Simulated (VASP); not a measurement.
Here is the system:

```
CELL_PARAMETERS angstrom
      1.60959    -2.78789     0.00000
      1.60959     2.78789     0.00000
      0.00000     0.00000     5.24150
ATOMIC_POSITIONS crystal
  Ga 0.66667 0.33333 0.50005
  Ga 0.33333 0.66667 0.00005
  N  0.66667 0.33333 0.87695
  N  0.33333 0.66667 0.37695
```

The numbers are results of PBE GGA, VASP's PBE PAW potentials (set 64) (plane waves; VASP), not measurements. Settings: 600 eV cut-off, 10×10×6 Γ-centred mesh, Gaussian smearing of 0.050 eV, potentials Ga_d N.

Each row applies one change to this cell, which was relaxed at other settings and keeps the small stress of the first row; at a fixed cut-off the stress holds a Pulay part, so it need not integrate to ΔE exactly. Stress is in GPa, positive when the cell is compressed.

| change | ΔE (meV/atom) | σxx | σyy | σzz | largest shear component, with its sign (GPa) |
|---|---|---|---|---|---|
| none | 0.0 | -0.15 | -0.15 | 0.01 | 0.00 |
| isotropic strain of -4.0 % | 105.1 | 27.29 | 27.29 | 27.28 | 0.00 |
| biaxial strain of +3.0 % in the xz plane with the ions relaxed | 24.9 | -10.65 | -4.76 | -11.32 | 0.00 |
| biaxial strain of +2.0 % in the xy plane | 12.3 | -8.31 | -8.31 | -1.98 | 0.00 |
| uniaxial strain of +3.0 % along y with the ions relaxed | 10.1 | -3.04 | -9.30 | -2.10 | 0.00 |
| uniaxial strain of -1.0 % along y | 1.5 | 0.79 | 3.75 | 0.60 | 0.00 |
| isotropic strain of +1.0 % | 5.1 | -4.93 | -4.93 | -4.74 | 0.00 |

Failed runs are left out, and for metals the shear rows, which the mesh's noise covers.

The compound is GaN in the wurtzite structure.
